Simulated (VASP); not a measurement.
Method: optB88-vdW, VASP's PBE PAW potentials (set 64) (plane waves; VASP).

A VASP calculation is set up with these files.

### INCAR
```
LASPH = T   # aspherical one-centre terms
EDIFFG = -0.01   # ionic stop
NSW = 60   # most ionic steps
ISMEAR = 0
PARAM2 = 0.22
ISIF = 3   # ions, shape and volume
PARAM1 = 0.1833333333
EDIFF = 1E-6   # SCF stop (eV)
LCHARG = F
NELM = 100
LWAVE = F
SIGMA = 0.05   # width (eV)
LUSE_VDW = T
SYSTEM = SrTe
LMAXMIX = 4   # l cut-off of mixed one-centre charges
LREAL = F   # projection in real space or not
GGA = BO
ALGO = Normal   # blocked Davidson
ENCUT = 520
AGGAC = 0.0
PREC = Accurate
IBRION = 2   # conjugate gradients
```

**POSCAR**
```
SrTe
1.0
  0.0000000000   3.3300000000   3.3300000000
  3.3300000000   0.0000000000   3.3300000000
  3.3300000000   3.3300000000   0.0000000000
Sr Te
1 1
Cartesian
  0.0000000000   0.0000000000   0.0000000000
  3.3300000000   3.3300000000   3.3300000000
```

### KPOINTS
```
Automatic mesh
0
Gamma
6 6 6
0 0 0
```

POTCAR, in this order: Sr_sv Te (PBE.64 set). Program: vasp_std.

What VASP printed:

OUTCAR:
```
 ion  position               nearest neighbor table
   1  0.000  0.000  0.000-   2 3.33   2 3.33   2 3.33   2 3.33   2 3.33   2 3.33
   2  0.500  0.500  0.500-   1 3.33   1 3.33   1 3.33   1 3.33   1 3.33   1 3.33
  LATTYP: Found a face centered cubic cell.
 ALAT       =     6.6600000000
 Subroutine PRICEL returns:
 Original cell was already a primitive cell.
 Subroutine GETGRP returns: Found 48 space group operations
The static configuration has the point symmetry O_h .
The dynamic configuration has the point symmetry O_h .
 Subroutine INISYM returns: Found 48 space group operations
 Subroutine IBZKPT returns following result:
 Found     16 irreducible k-points:

 Following reciprocal coordinates:
            Coordinates               Weight
  0.000000  0.000000  0.000000      1.000000
  0.166667  0.000000  0.000000      8.000000
  0.333333  0.000000  0.000000      8.000000
  0.500000  0.000000  0.000000      4.000000
  0.166667  0.166667  0.000000      6.000000
  0.333333  0.166667  0.000000     24.000000
  0.500000  0.166667  0.000000     24.000000
 -0.333333  0.166667  0.000000     24.000000
 -0.166667  0.166667  0.000000     12.000000
...
```

OSZICAR:
```
       N       E                     dE             d eps       ncg     rms          rms(c)
DAV:   1     0.795064736261E+02    0.79506E+02   -0.72520E+03   384   0.119E+03
DAV:   2     0.511287353391E+00   -0.78995E+02   -0.74227E+02   460   0.206E+02
DAV:   3    -0.420290269295E+01   -0.47142E+01   -0.46813E+01   548   0.464E+01
DAV:   4    -0.436378587377E+01   -0.16088E+00   -0.16076E+00   592   0.801E+00
DAV:   5    -0.436610298872E+01   -0.23171E-02   -0.23170E-02   508   0.948E-01    0.158E+01
DAV:   6    -0.421982463566E+01    0.14628E+00   -0.28218E-01   468   0.275E+00    0.959E+00
DAV:   7    -0.421923371142E+01    0.59092E-03   -0.28880E-01   528   0.317E+00    0.104E+00
DAV:   8    -0.421666416562E+01    0.25695E-02   -0.38406E-02   452   0.966E-01    0.289E-01
DAV:   9    -0.421694067507E+01   -0.27651E-03   -0.12590E-03   500   0.271E-01    0.774E-02
DAV:  10    -0.421709620257E+01   -0.15553E-03   -0.15735E-04   468   0.927E-02    0.234E-02
DAV:  11    -0.421712340366E+01   -0.27201E-04   -0.33887E-05   476   0.461E-02    0.301E-02
DAV:  12    -0.421712367653E+01   -0.27287E-06   -0.13711E-06   440   0.645E-03
   1 F= -.42171237E+01 E0= -.42171237E+01  d E =-.421712E+01
       N       E                     dE             d eps       ncg     rms          rms(c)
DAV:   1    -0.422731513969E+01   -0.10192E-01   -0.23219E-01   444   0.363E+00    0.812E-01
DAV:   2    -0.422050750227E+01    0.68076E-02   -0.20077E-02   512   0.113E+00    0.376E-01
DAV:   3    -0.421791081605E+01    0.25967E-02   -0.45279E-03   676   0.448E-01    0.321E-01
DAV:   4    -0.421776085794E+01    0.14996E-03   -0.89454E-04   684   0.174E-01    0.176E-01
DAV:   5    -0.421781414052E+01   -0.53283E-04   -0.54703E-04   652   0.124E-01    0.287E-02
DAV:   6    -0.421781258017E+01    0.15604E-05   -0.10212E-05   448   0.242E-02    0.131E-02
DAV:   7    -0.421781262655E+01   -0.46381E-07   -0.20870E-06   520   0.859E-03
   2 F= -.42178126E+01 E0= -.42178126E+01  d E =-.688950E-03
       N       E                     dE             d eps       ncg     rms          rms(c)
DAV:   1    -0.421815787542E+01   -0.34530E-03   -0.76049E-03   464   0.656E-01    0.138E-01
DAV:   2    -0.421793048902E+01    0.22739E-03   -0.64925E-04   516   0.206E-01    0.671E-02
DAV:   3    -0.421784432728E+01    0.86162E-04   -0.16460E-04   676   0.847E-02    0.550E-02
DAV:   4    -0.421784294894E+01    0.13783E-05   -0.23547E-05   708   0.284E-02    0.297E-02
DAV:   5    -0.421784604190E+01   -0.30930E-05   -0.17756E-05   652   0.221E-02    0.467E-03
DAV:   6    -0.421784587527E+01    0.16663E-06   -0.28493E-07   260   0.439E-03
   3 F= -.42178459E+01 E0= -.42178459E+01  d E =-.722199E-03
```

OUTCAR:
```
------------------------ aborting loop because EDIFF is reached ----------------------------------------
  FORCE on cell =-STRESS in cart. coord.  units (eV):
  Direction    XX          YY          ZZ          XY          YZ          ZX
  --------------------------------------------------------------------------------------
  Total        0.0017899      0.0017899      0.0017899      0.0000000      0.0000000      0.0000000
  in kB        0.0384702      0.0384702      0.0384702      0.0000000      0.0000000      0.0000000
  external PRESSURE =       0.0384702 kB  Pullay stress =       0.0000000 kB
  volume of cell :       74.54
      direct lattice vectors                 reciprocal lattice vectors
     0.000000000  3.340356757  3.340356757    -0.149684610  0.149684610  0.149684610
     3.340356757 -0.000000000  3.340356757     0.149684610 -0.149684610  0.149684610
     3.340356757  3.340356757 -0.000000000     0.149684610  0.149684610 -0.149684610
 POSITION                                       TOTAL-FORCE (eV/Angst)
 -----------------------------------------------------------------------------------
      0.00000      0.00000      0.00000         0.000000      0.000000     -0.000000
      3.34036      3.34036      3.34036         0.000000     -0.000000      0.000000
 -----------------------------------------------------------------------------------
    total drift:                                0.000000      0.000000      0.000000
  FREE ENERGIE OF THE ION-ELECTRON SYSTEM (eV)
  ---------------------------------------------------
  free  energy   TOTEN  =        -4.2178458753 eV

  energy  without entropy=       -4.2178458753  energy(sigma->0) =       -4.21784588

 reached required accuracy - stopping structural energy minimisation
```
(Selected blocks of OUTCAR.)

### CONTCAR
```
SrTe
   1.00000000000000
     0.0000000000000000    3.3403567568508405    3.3403567568508405
     3.3403567568508405   -0.0000000000000000    3.3403567568508405
     3.3403567568508405    3.3403567568508405   -0.0000000000000000
  Sr              Te
     1     1
Direct
     0.0000000000000000    0.0000000000000000    0.0000000000000000
     0.5000000000000000    0.5000000000000000    0.5000000000000000
```

The compound is SrTe in the rock salt structure. This run relaxes it. Symmetry was kept, so distortions that lower it aren't found.
